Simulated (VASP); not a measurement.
# MgFe2O3 (P6/mmm) in VASP: further runs, part 2 of 2

VASP 6.6.1. The steps go on from the part before.

## Step 3: Single point, PBE, collinear spin, ferromagnetic start

This run uses another cell than the first one, of 16.01 Å³/atom.

Contents of INCAR:

```
ALGO = Normal
EDIFF = 1E-6
ENCUT = 600
GGA = PE
GGA_COMPAT = F
ISIF = 2
ISMEAR = 0
ISPIN = 2
LASPH = T
LCHARG = T
LELF = T
LMAXMIX = 4
LORBIT = 11
LREAL = F
LVHAR = T
LWAVE = F
MAGMOM = 0 4 4 0 0 0
NBANDS = 31
NELM = 200
PREC = Accurate
SIGMA = 0.1
```

Contents of KPOINTS:

```
k-points
0
Gamma
  6 6 4
```

Contents of POSCAR:

```
MgFe2O3
1.0
    5.6068342371     -0.0000000041      0.0000000000
   -2.8034171150      4.8556608861      0.0000000000
    0.0000000000      0.0000000000      3.5291643414
Mg Fe O
1 2 3
Direct
    0.0000000000      0.0000000000      0.0000000000
    0.3333333333      0.6666666667      0.0000000000
    0.6666666667      0.3333333333      0.0000000000
    0.3333333333      0.6666666667      0.5000000000
    0.6666666667      0.3333333333      0.5000000000
    0.0000000000      0.0000000000      0.5000000000
```

Potentials or basis: VASP PAW PBE potentials, release 64 (Mg, Fe, O).

Command:

```sh
$ cat potpaw_PBE.64/Mg/POTCAR potpaw_PBE.64/Fe/POTCAR potpaw_PBE.64/O/POTCAR > POTCAR
$ mpirun -np 1 vasp_std > vasp.out
```

OUTCAR:

```text
EDIFF = 1E-6
   ENCUT = 600
   GGA = PE
   ISIF = 2
   ISMEAR = 0
   ISPIN = 2
   LASPH = T
   LORBIT = 11
   LREAL = F
   NELM = 200
   PREC = Accurate

 ion  position               nearest neighbor table
   1  0.000  0.000  0.000-   6 1.76   6 1.76   2 3.24   3 3.24   2 3.24   3 3.24   3 3.24   2 3.24

   2  0.333  0.667  0.000-   4 1.76   4 1.76   1 3.24   1 3.24   1 3.24
   3  0.667  0.333  0.000-   5 1.76   5 1.76   1 3.24   1 3.24   1 3.24
   4  0.333  0.667  0.500-   2 1.76   2 1.76
   5  0.667  0.333  0.500-   3 1.76   3 1.76
   6  0.000  0.000  0.500-   1 1.76   1 1.76

  LATTYP: Found a hexagonal cell.
 ALAT       =     5.6068342371
 C/A-ratio  =     0.6294397502

  Lattice vectors:

 A1 = (   5.6068342371,  -0.0000000041,   0.0000000000)
 A2 = (  -2.8034171150,   4.8556608861,   0.0000000000)
 A3 = (   0.0000000000,   0.0000000000,   3.5291643414)

Analysis of symmetry for initial positions (statically):
=====================================================================
 Subroutine PRICEL returns:
 Original cell was already a primitive cell.

 Routine SETGRP: Setting up the symmetry group for a
 hexagonal supercell.

 Subroutine GETGRP returns: Found 24 space group operations
 (whereof 24 operations were pure point group operations)
 out of a pool of 24 trial point group operations.

The static configuration has the point symmetry D_6h.

Analysis of symmetry for dynamics (positions and initial velocities):
=====================================================================
 Subroutine PRICEL returns:
 Original cell was already a primitive cell.

 Routine SETGRP: Setting up the symmetry group for a
 hexagonal supercell.

 Subroutine GETGRP returns: Found 24 space group operations
 (whereof 24 operations were pure point group operations)
 out of a pool of 24 trial point group operations.

The dynamic configuration has the point symmetry D_6h.

Analysis of structural, dynamic, and magnetic symmetry:
=====================================================================
 Subroutine PRICEL returns:
 Original cell was already a primitive cell.

 Routine SETGRP: Setting up the symmetry group for a
 hexagonal supercell.

 Subroutine GETGRP returns: Found 24 space group operations
 (whereof 24 operations were pure point group operations)
 out of a pool of 24 trial point group operations.

The overall configuration has the point symmetry D_6h.

 Subroutine INISYM returns: Found 24 space group operations
 (whereof 24 operations are pure point group operations),
 and found     1 'primitive' translations

----------------------------------------------------------------------------------------

                                     Primitive cell

  volume of cell :      96.0811

  direct lattice vectors                    reciprocal lattice vectors
     5.606834237 -0.000000004  0.000000000     0.178353766  0.102972595  0.000000000
    -2.803417115  4.855660886  0.000000000     0.000000000  0.205945189  0.000000000
     0.000000000  0.000000000  3.529164341     0.000000000  0.000000000  0.283353197

  length of vectors
     5.606834237  5.606834237  3.529164341     0.205945189  0.205945189  0.283353197

  position of ions in fractional coordinates (direct lattice)
[... 88 lines left out ...]
   NFREE  =      0    steps in history (QN), initial steepest desc. (CG)
   ISIF   =      2    stress and relaxation
   ISYM   =      2    0-nonsym 1-usesym 2-fastsym
   POTIM  = 0.5000    time-step for ionic-motion
   TEBEG  =    0.0;   TEEND  =   0.0 temperature during run
   PSTRESS=    0.0 pullay stress
   NELECT =      36.0000    total number of electrons
   NUPDOWN=      -1.0000    fix difference up-down
   EMIN   =  10.00;   EMAX   =-10.00  energy-range for DOS
   EFERMI =   0.00;   METHOD = LEGACY
   ISMEAR =     0;   SIGMA  =   0.10  broadening in eV -4-tet -1-fermi 0-gaus
   EFERMI_NEDOS =   21; number of points for ismear=-14 and -15
   IALGO  =     38    algorithm
   IMIX   =      4    mixing-type and parameters
     AMIX     =   0.40;   BMIX     =  1.00
     AMIX_MAG =   1.60;   BMIX_MAG =  1.00
  volume/ion in A,a.u.               =      16.01       108.06
  Fermi-wavevector in a.u.,A,eV,Ry     =   1.180220  2.230293 18.951821  1.392920
  Thomas-Fermi vector in A             =   2.316517
   LORBIT       =     11    0 simple, 1 ext, 2 COOP (PROOUT), +10 PAW based schemes
   GGA     = PE    functional components
   LHFCALC =     F    Hartree Fock is set to
   AEXX    =    0.0000 exact exchange contribution
   IVDW    =     0    specifies the selected vdW correction
   LEPSILON=     F    determine dielectric tensor
   LRPA    =     F    only Hartree local field effects (RPA)
 spin polarized calculation
 Gauss-broadening in eV      SIGMA  =   0.10
  energy-cutoff  :      600.00
  volume of cell :       96.08
 maximum number of plane-waves:      3236
 NGX is ok and might be reduce to    48
   NGX = 23   NGY = 23   NGZ = 15

 number of electron      36.0000012 magnetization       6.6998533

 Free energy of the ion-electron system (eV)
  ---------------------------------------------------
  ext. energy  EPLUGINS =         0.00000000
  ---------------------------------------------------
  free energy    TOTEN  =       -36.47212725 eV

  energy without entropy =      -36.43892630  energy(sigma->0) =      -36.45552678

 E-fermi :   0.6679     XC(G=0):  -9.2000

 val. band max:        0.6631226790   @ k =   0.5000   0.0000   0.5000
 cond. band min:       0.6681904596   @ k =   0.1667   0.0000   0.2500
 fundamental gap:      0.0050677806
 Fermi energy:         0.6678695788

 spin component 1

 k-point     1 :       0.0000    0.0000    0.0000
  band No.  band energies     occupation
      1     -17.8231      1.00000
      2     -17.6028      1.00000
      3     -15.3064      1.00000
      4      -3.1601      1.00000
      5      -2.8966      1.00000
      6      -2.8311      1.00000
[... 682 lines left out ...]
     29      10.0070      0.00000
     30      10.0560      0.00000
 Fermi energy:         0.6678695788

 spin component 2

 k-point     1 :       0.0000    0.0000    0.0000
  band No.  band energies     occupation
      1     -17.5147      1.00000
      2     -17.2872      1.00000
      3     -15.0722      1.00000
      4      -2.9531      1.00000
      5      -2.6964      1.00000
      6      -2.4412      1.00000
[... 682 lines left out ...]
     29      10.4454      0.00000
     30      10.6919      0.00000
 [bands above 30 left out]

------------------------ aborting loop because EDIFF is reached ----------------------------------------

  FORCE on cell =-STRESS in cart. coord.  units (eV):
  Direction    XX          YY          ZZ          XY          YZ          ZX
  --------------------------------------------------------------------------------------
  -------------------------------------------------------------------------------------
  Total       -0.0244695     -0.0244695      1.0906097      0.0000000      0.0000000      0.0000000
  in kB       -0.4080353     -0.4080353     18.1862016      0.0000000      0.0000000      0.0000000
  external PRESSURE =       5.7900437 kB  Pullay stress =       0.0000000 kB

 VOLUME and BASIS-vectors are now :
 -----------------------------------------------------------------------------
  energy-cutoff  :      600.00
  volume of cell :       96.08
      direct lattice vectors                 reciprocal lattice vectors
     5.606834237 -0.000000004  0.000000000     0.178353766  0.102972595  0.000000000
    -2.803417115  4.855660886  0.000000000     0.000000000  0.205945189  0.000000000
     0.000000000  0.000000000  3.529164341     0.000000000  0.000000000  0.283353197

 POSITION                                       TOTAL-FORCE (eV/Angst)
 -----------------------------------------------------------------------------------
      0.00000      0.00000      0.00000        -0.000000     -0.000000      0.000000
      0.00000      3.23711      0.00000        -0.000000      0.000000      0.000000
      2.80342      1.61855      0.00000         0.000000     -0.000000      0.000000
      0.00000      3.23711      1.76458         0.000000      0.000000      0.000000
      2.80342      1.61855      1.76458        -0.000000     -0.000000      0.000000
      0.00000      0.00000      1.76458        -0.000000     -0.000000      0.000000
 -----------------------------------------------------------------------------------
    total drift:                               -0.000000      0.000000      0.000000

  FREE ENERGIE OF THE ION-ELECTRON SYSTEM (eV)
  ---------------------------------------------------
  free  energy   TOTEN  =       -36.4721272491 eV

  energy  without entropy=      -36.4389263037  energy(sigma->0) =      -36.45552678

 total charge

# of ion       s       p       d       tot
------------------------------------------
    1        0.194   0.219   0.084   0.496
    2        0.464   0.471   6.065   7.000
    3        0.464   0.471   6.065   7.000
    4        1.568   3.407   0.000   4.975
    5        1.568   3.407   0.000   4.975
    6        1.566   3.461   0.000   5.027
--------------------------------------------------
tot          5.823  11.436  12.214  29.474

 magnetization (x)

# of ion       s       p       d       tot
------------------------------------------
    1       -0.005  -0.003   0.001  -0.007
    2        0.056   0.023   2.955   3.035
    3        0.056   0.023   2.955   3.035
    4        0.001   0.124   0.000   0.124
    5        0.001   0.124   0.000   0.124
    6        0.001   0.132   0.000   0.133
--------------------------------------------------
tot          0.109   0.423   5.912   6.444
```

It took 5.8 min on 1 thread of Oxide Virtual Turin-like, shared host; peak memory 0.32 GiB.

Results:

* Free energy: -36.4721 eV
* Pressure: 0.6 GPa
* Net moment: 6.70 μB per cell
* Site moments: Mg -0.01; Fe +3.04; O +0.12, +0.13 (each value once) μB
* Valence electrons inside the program's atomic spheres: Mg 0.50; Fe 7.00; O 4.97, 5.03 (each value once)

Stress tensor (GPa, compression positive):
```
-0.04  0.00  0.00
 0.00 -0.04  0.00
 0.00  0.00  1.82
```

Caveat: the k points lie up to 0.45 Å⁻¹ apart; semilocal functionals often make such compounds metallic where correlation or magnetic order opens a gap, which also shifts bond lengths; the run started ferromagnetic, and an antiferromagnetic order may lie lower in energy.

## Step 4: Single point, PBE, collinear spin, ferromagnetic start

This run uses another cell than the first one, of 16.41 Å³/atom.

Contents of INCAR:

```
SYSTEM = MgFe2O3
PREC = Accurate ; ENCUT = 600
EDIFF = 1E-6 ; ISMEAR = 0
SIGMA = 0.1 ; LREAL = .FALSE.
LASPH = .TRUE. ; NELM = 200
ALGO = Normal ; ISIF = 2
LWAVE = .FALSE. ; LCHARG = .FALSE.
ISPIN = 2 ; MAGMOM = 0 2.88 2.88 0 0 0
LORBIT = 11 ; LMAXMIX = 4
GGA = PE ; NBANDS = 31
GGA_COMPAT = .FALSE.
```

Contents of KPOINTS:

```
regular mesh
0
G
  6 6 6
  0 0 0
```

Changes to POSCAR since step 3:

```diff
@@ -2,5 +2,5 @@
 1.0
-    5.6068342371     -0.0000000041      0.0000000000
-   -2.8034171150      4.8556608861      0.0000000000
-    0.0000000000      0.0000000000      3.5291643414
+    5.6708045290      0.0000000000      0.0000000000
+   -2.8354022645      4.9110607820      0.0000000000
+    0.0000000000      0.0000000000      3.5346717348
 Mg Fe O
```

Command:

```sh
$ cat potpaw_PBE.64/Mg/POTCAR potpaw_PBE.64/Fe/POTCAR potpaw_PBE.64/O/POTCAR > POTCAR
$ mpirun -np 1 vasp_std > vasp.out
```

Wall time 7.2 min (1 thread of Oxide Virtual Turin-like, shared host); peak memory 0.36 GiB.

The run converged. Its results:

```yaml
Free_energy: -36.4726 eV
Pressure: 0.6 GPa
Net_moment: 7.10 μB per cell
Site_moments: Mg -0.01; Fe +3.14; O +0.18, +0.15 (each value once) μB
Valence_electrons_inside_the_program's_atomic_spheres: Mg 0.49; Fe 6.98; O 4.98, 5.02 (each value once)
```

Stress tensor (GPa, compression positive):
```
-0.09  0.00  0.00
 0.00 -0.09  0.00
 0.00  0.00  1.98
```

Levels at points of the mesh, in eV from the Fermi level:
Spin up:
| k point | band 19 | band 20 | band 21 | band 22 | band 23 | band 24 | band 25 | band 26 |
| --- | --- | --- | --- | --- | --- | --- | --- | --- |
| (0.00, 0.00, 0.00) | -1.81 | -1.67 | -0.86 | -0.86 | 1.41 | 5.30 | 5.30 | 6.31 |
| (0.50, 0.00, 0.00) | -1.89 | -1.80 | -0.93 | -0.88 | 2.29 | 2.91 | 4.62 | 5.42 |
| (0.00, 0.00, 0.50) | -0.10 | 0.21 | 0.21 | 0.23 | 4.27 | 4.27 | 5.13 | 5.13 |
| (0.50, 0.00, 0.50) | -0.06 | 0.00 | 0.11 | 0.16 | 2.82 | 3.63 | 5.29 | 8.39 |
Spin down:
```tsv
k point	band 13	band 14	band 15	band 16	band 17	band 18
(0.00, 0.00, 0.00)	-0.71	0.15	0.15	0.26	0.26	0.44
(0.50, 0.00, 0.00)	-0.41	0.02	0.09	0.23	0.33	0.35
(0.00, 0.00, 0.50)	-0.60	0.09	0.09	0.10	0.10	2.39
(0.50, 0.00, 0.50)	-0.57	-0.24	-0.07	0.50	0.69	0.81
```

Caveat: semilocal functionals often make such compounds metallic where correlation or magnetic order opens a gap, which also shifts bond lengths; the run started ferromagnetic, and an antiferromagnetic order may lie lower in energy. With open d or f shells a metallic result of PBE can be an artefact of self-interaction; +U or a hybrid may open a gap.

## Step 5: Relaxation of cell and atoms, PBE, collinear spin, ferromagnetic start

Contents of INCAR:

```
SYSTEM = MgFe2O3
ALGO = Normal
EDIFF = 1E-7
EDIFFG = -0.04
ENCUT = 600
GGA = PE
GGA_COMPAT = .False.
IBRION = 2
ISIF = 3
ISMEAR = 0
ISPIN = 2
LASPH = .True.
LCHARG = .False.
LMAXMIX = 4
LORBIT = 11
LREAL = .False.
LWAVE = .False.
MAGMOM = 0 4 4 0 0 0
NELM = 200
NELMIN = 4
NSW = 90
PREC = Accurate
SIGMA = 0.1
```

Contents of KPOINTS:

```
k-points
0
Gamma
  6 6 4
  0 0 0
```

Contents of POSCAR:

```
MgFe2O3
1.0
    3.9883671300      0.0000000000      0.0000000000
   -1.9941835600      3.4540272500      0.0000000000
    0.0000000000      0.0000000000      5.5756022500
Mg Fe O
1 2 3
Direct
    0.0000000000      0.0000000000      0.0000000000
    0.3333333300      0.6666666700      0.0000000000
    0.6666666700      0.3333333300      0.0000000000
    0.3333333300      0.6666666700      0.5000000000
    0.6666666700      0.3333333300      0.5000000000
    0.0000000000      0.0000000000      0.5000000000
```

Command:

```sh
$ cat potpaw_PBE.64/Mg/POTCAR potpaw_PBE.64/Fe/POTCAR potpaw_PBE.64/O/POTCAR > POTCAR
$ mpirun -np 1 vasp_std > vasp.out
```

Wall time 61 min (1 thread of Oxide Virtual Turin-like, shared host); peak memory 0.28 GiB.

Results (log left out):

```
Free energy                                           : -36.0518 eV
Relaxed volume                                        : 13.36 Å³/atom
Relaxed cell                                          : a = 5.137 Å, b = 5.137 Å, c = 3.508 Å, α = 90.00°, β = 90.00°, γ = 120.00°
Space group after relaxing (to 0.1 Å)                 : P6/mmm (No. 191)
Pressure after relaxing                               : 0.0 GPa
Net moment                                            : 5.61 μB per cell
Site moments                                          : Mg -0.01; Fe +2.52; O +0.08, +0.22 (each value once) μB
Valence electrons inside the program's atomic spheres : Mg 0.53; Fe 7.13; O 4.99, 5.06 (each value once)
```

Final structure:
```
Mg Fe O
1.0
     5.13654    0.00000    0.00000
    -2.56827    4.44837    0.00000
     0.00000    0.00000    3.50804
Mg Fe O
1 2 3
Direct
  0.00000 0.00000 0.00000
  0.33333 0.66667 0.00000
  0.66667 0.33333 0.00000
  0.33333 0.66667 0.50000
  0.66667 0.33333 0.50000
  0.00000 0.00000 0.50000
```

Levels at points of the mesh, in eV from the Fermi level:
Spin up:
```tsv
k point	band 19	band 20	band 21	band 22	band 23	band 24	band 25	band 26
(0.00, 0.00, 0.00)	-1.88	-1.06	-0.67	-0.67	1.78	5.91	5.91	7.16
(0.50, 0.00, 0.00)	-1.66	-1.44	-0.79	-0.76	2.47	3.29	4.89	6.58
(0.00, 0.00, 0.50)	0.13	0.56	0.56	1.10	4.56	4.56	5.68	6.05
(0.50, 0.00, 0.50)	0.18	0.25	0.40	0.48	2.64	3.98	5.88	9.38
```
Spin down:
```tsv
k point	band 11	band 12	band 13	band 14	band 15	band 16	band 17	band 18	band 19	band 20
(0.00, 0.00, 0.00)	-1.73	-0.62	-0.62	-0.12	-0.12	0.09	0.09	0.28	0.28	0.53
(0.50, 0.00, 0.00)	-1.38	-0.93	-0.75	-0.18	0.00	0.03	0.10	0.21	0.28	0.34
(0.00, 0.00, 0.50)	-1.00	-0.56	-0.56	-0.13	-0.13	-0.04	-0.04	2.18	2.18	2.39
(0.50, 0.00, 0.50)	-1.33	-0.77	-0.61	-0.53	-0.31	0.61	0.77	0.89	2.18	2.22
```

Caveat: a cell axis changed by over 15 % at a fixed basis, so the end point is rough; semilocal functionals often make such compounds metallic where correlation or magnetic order opens a gap, which also shifts bond lengths; the run started ferromagnetic, and an antiferromagnetic order may lie lower in energy.

## Step 6: Overview

```csv
task,cell,k mesh,gap on the mesh (eV),pressure (GPa),moment (μB)
single point,"a = 3.988, b = 3.988, c = 5.576 Å, angles 90.0, 90.0, 120.0°, 6 atoms",6 × 6 × 4,none,7.0,4.69
single point,"a = 5.607, b = 5.607, c = 3.529 Å, angles 90.0, 90.0, 120.0°, 6 atoms",6 × 6 × 4,none,0.6,6.70
single point,"a = 5.671, b = 5.671, c = 3.535 Å, angles 90.0, 90.0, 120.0°, 6 atoms",6 × 6 × 6,none,0.6,7.10
relaxation of cell and atoms,"relaxed from a = 3.988, b = 3.988, c = 5.576 Å, angles 90.0, 90.0, 120.0°, 6 atoms",6 × 6 × 4,none,0.0,5.61
```

Alike in all rows: level PBE; potentials or basis VASP PAW PBE potentials, release 64 (Mg, Fe, O); spin collinear, ferromagnetic start; cutoff (eV) 600; smearing gaussian 0.1 eV.

Caveats: some runs use coarse meshes; semilocal functionals often make such compounds metallic where correlation or magnetic order opens a gap, which also shifts bond lengths; the run started ferromagnetic, and an antiferromagnetic order may lie lower in energy; the stress differs along the axes, from -26 to 23 GPa (at least some runs); a cell axis changed by over 15 % at a fixed basis, so the end point is rough (at least some runs).

Total energies depend on the potentials used, so only differences within one code and one set of settings carry meaning.

The gap in the log of VASP goes by the Fermi energy; the results here count the filled bands.